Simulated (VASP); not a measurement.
All values below come from PBEsol GGA, VASP's PBE PAW potentials (set 64) (plane waves; VASP).

The input files of a VASP run:

KPOINTS:
```
Automatic
0
Gamma
  10 10 6
0 0 0
```

### INCAR
```
SYSTEM=SiGe
PREC=Accurate; ENCUT=500; LREAL=.FALSE.
LASPH=.TRUE.
EDIFF=1E-6; NELM=100; ALGO=Normal
LMAXMIX=4
ISMEAR=1; SIGMA=0.1
GGA=PS
IBRION=2; NSW=40; ISIF=3
EDIFFG=-0.02; PSTRESS=100
LWAVE=.FALSE.; LCHARG=.FALSE.
```

POSCAR:
```
SiGe
1
    3.5914922282    -0.0000000000     0.0000000000
   -1.7957461141     3.1103234644    -0.0000000000
   -0.0000000000    -0.0000000000     5.7191900835
Si Ge
2 2
Direct
  0.0000000000   0.0000000000   0.0000000000
  0.0000000000   0.0000000000   0.5000000000
  0.3333330000   0.6666670000   0.2500000000
  0.6666670000   0.3333330000   0.7500000000
```

POTCAR, in this order: Si Ge_d (PBE.64 set). Program: vasp_std.

What does the run give for the energy per atom (σ→0), pressure, band gap (on the k-mesh)?

The energy per atom (σ→0) comes out as -5.021 eV/atom and the band gap (on the k-mesh) comes out as none (metal, semimetal or under 0.01 eV). The pressure is 9.83 GPa.

**OSZICAR**
```
...
DAV:   5    -0.202303218431E+02   -0.28013E-01   -0.28005E-01  3054   0.549E+00    0.527E+00
DAV:   6    -0.201312904510E+02    0.99031E-01   -0.73462E-02  3426   0.417E+00    0.298E+00
DAV:   7    -0.200839218028E+02    0.47369E-01   -0.46182E-02  3390   0.262E+00    0.221E-01
DAV:   8    -0.200831276762E+02    0.79413E-03   -0.59571E-03  3206   0.126E+00    0.107E-01
DAV:   9    -0.200831491600E+02   -0.21484E-04   -0.22512E-04  2912   0.140E-01    0.324E-02
DAV:  10    -0.200831473098E+02    0.18502E-05   -0.22415E-05  3410   0.698E-02    0.106E-02
DAV:  11    -0.200831471612E+02    0.14864E-06   -0.36374E-06  2526   0.334E-02
   1 F= -.16095613E+02 E0= -.16095869E+02  d E =-.160956E+02
```

The structure was generated: SiGe was put into the NiAs type type (P6_3/mmc), which need not be its known phase. It was relaxed first under an external pressure of 10 GPa. F and E0 in the last line of OSZICAR include the pressure–volume term for that pressure, so they are enthalpies of the cell; the energy per atom above leaves this term out.
